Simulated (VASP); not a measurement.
Level of theory: PBE GGA, VASP's PBE PAW potentials (set 64) (plane waves; VASP 6.6.1).

A VASP calculation is set up with these files.

POSCAR:
```
CaF2
2.7652170
  0.0000000000   1.0000000000   1.0000000000
  1.0000000000   0.0000000000   1.0000000000
  1.0000000000   1.0000000000   0.0000000000
Ca F
1 2
Direct
 -0.0077980000   0.0198360000  -0.0186250000
  0.2468570000   0.2452700000   0.2548510000
  0.7609410000   0.7348940000   0.7637740000
```

INCAR:
```
SYSTEM = CaF2
PREC = Accurate
ENCUT = 400
EDIFF = 1E-6
NELM = 100
ALGO = Normal
LREAL = .FALSE.
LASPH = .TRUE.
ISMEAR = -1
SIGMA = 0.01
GGA = PE
LWAVE = .FALSE.
LCHARG = .FALSE.
ISIF = 2
```

KPOINTS:
```
Automatic mesh
0
Gamma
8 8 8
0 0 0
```

POTCAR, in this order: Ca_sv F (PBE.64 set). Program: vasp_std.

Output

File OSZICAR:
```
       N       E                     dE             d eps       ncg     rms          rms(c)
DAV:   1     0.192481884792E+03    0.19248E+03   -0.11973E+04  8328   0.124E+03
DAV:   2    -0.110078716202E+02   -0.20349E+03   -0.19961E+03 10512   0.360E+02
DAV:   3    -0.182997221252E+02   -0.72919E+01   -0.72862E+01  9616   0.770E+01
DAV:   4    -0.185986402401E+02   -0.29892E+00   -0.29885E+00 14128   0.114E+01
DAV:   5    -0.186006436782E+02   -0.20034E-02   -0.20034E-02  9376   0.105E+00    0.776E+00
DAV:   6    -0.173298488905E+02    0.12708E+01   -0.66244E+00  8976   0.178E+01    0.319E+00
DAV:   7    -0.173299997709E+02   -0.15088E-03   -0.17963E-01 11608   0.370E+00    0.172E+00
DAV:   8    -0.173451564470E+02   -0.15157E-01   -0.34001E-02 10776   0.222E+00    0.183E-01
DAV:   9    -0.173496225882E+02   -0.44661E-02   -0.78583E-03 11248   0.682E-01    0.137E-01
DAV:  10    -0.173506012115E+02   -0.97862E-03   -0.14093E-03  9992   0.284E-01    0.290E-02
DAV:  11    -0.173506106422E+02   -0.94307E-05   -0.99992E-05 11616   0.891E-02    0.127E-02
DAV:  12    -0.173506169718E+02   -0.63297E-05   -0.14566E-05  9344   0.364E-02    0.284E-03
DAV:  13    -0.173506174039E+02   -0.43204E-06   -0.32085E-06 11640   0.140E-02
   1 F= -.17350617E+02 E0= -.17350617E+02  d E =-.139238E-15
```

OUTCAR:
```
------------------------ aborting loop because EDIFF is reached ----------------------------------------
  FORCE on cell =-STRESS in cart. coord.  units (eV):
  Direction    XX          YY          ZZ          XY          YZ          ZX
  --------------------------------------------------------------------------------------
  Total       -2.1717940     -2.2045897     -2.1837953      0.0047241     -0.1058848      0.1414026
  in kB      -82.2832743    -83.5258115    -82.7379695      0.1789840     -4.0116811      5.3573522
  external PRESSURE =     -82.8490185 kB  Pullay stress =       0.0000000 kB
  volume of cell :       42.29
      direct lattice vectors                 reciprocal lattice vectors
     0.000000000  2.765217000  2.765217000    -0.180817636  0.180817636  0.180817636
     2.765217000  0.000000000  2.765217000     0.180817636 -0.180817636  0.180817636
     2.765217000  2.765217000  0.000000000     0.180817636  0.180817636 -0.180817636
 POSITION                                       TOTAL-FORCE (eV/Angst)
 -----------------------------------------------------------------------------------
      2.76857      5.45737      2.79850        -0.039683      0.421967     -0.208508
      1.38294      1.38733      1.36084        -0.041135      0.004695      0.129515
      4.14414      4.21617      4.13631         0.080818     -0.426662      0.078993
 -----------------------------------------------------------------------------------
    total drift:                                0.000015     -0.000249     -0.000114
  FREE ENERGIE OF THE ION-ELECTRON SYSTEM (eV)
  ---------------------------------------------------
  free  energy   TOTEN  =       -17.3506174039 eV

  energy  without entropy=      -17.3506174039  energy(sigma->0) =      -17.35061740
```
(Selected blocks of OUTCAR.)

File OUTCAR:
```
 val. band max:       -1.1767146223   @ k =   0.0000   0.5000   0.5000

 cond. band min:       5.8806708858   @ k =   0.0000   0.0000   0.0000


 Fermi energy:        -0.8717996281

 k-point     1 :       0.0000    0.0000    0.0000
  band No.  band energies     occupation
      1     -37.3531      2.00000
      2     -21.0426      2.00000
      3     -20.3129      2.00000
      4     -18.2992      2.00000
      5     -18.2901      2.00000
      6     -18.2824      2.00000
      7      -3.2046      2.00000
      8      -3.1797      2.00000
      9      -3.1421      2.00000
     10      -1.4677      2.00000
     11      -1.4554      2.00000
     12      -1.4451      2.00000
     13       5.8807      0.00000
     14       7.8727      0.00000
     15       7.9224      0.00000
     16       9.6917      0.00000

 k-point     2 :       0.1250    0.0000    0.0000
  band No.  band energies     occupation
      1     -37.3492      2.00000
      2     -21.0732      2.00000
      3     -20.3630      2.00000
      4     -18.3018      2.00000
      5     -18.2957      2.00000
      6     -18.2215      2.00000
      7      -3.1527      2.00000
      8      -3.1397      2.00000
      9      -3.0201      2.00000
     10      -1.6368      2.00000
     11      -1.5174      2.00000
     12      -1.5078      2.00000
     13       6.2810      0.00000
     14       7.8952      0.00000
     15       7.9499      0.00000
     16       9.5447      0.00000

 k-point     3 :       0.0000    0.1250    0.0000
  band No.  band energies     occupation
      1     -37.3491      2.00000
      2     -21.0839      2.00000
      3     -20.3588      2.00000
      4     -18.3049      2.00000
      5     -18.2978      2.00000
      6     -18.2081      2.00000
      7      -3.1503      2.00000
      8      -3.0887      2.00000
      9      -3.0535      2.00000
     10      -1.6245      2.00000
     11      -1.5331      2.00000
     12      -1.5211      2.00000
     13       6.2629      0.00000
...
```

At this cut-off the stress carries a Pulay error, which pulls relaxed volumes low.

The structure is a typed CaF2 crystal (Fm-3m). The cell was not relaxed at this level, atoms are displaced from their ideal sites.
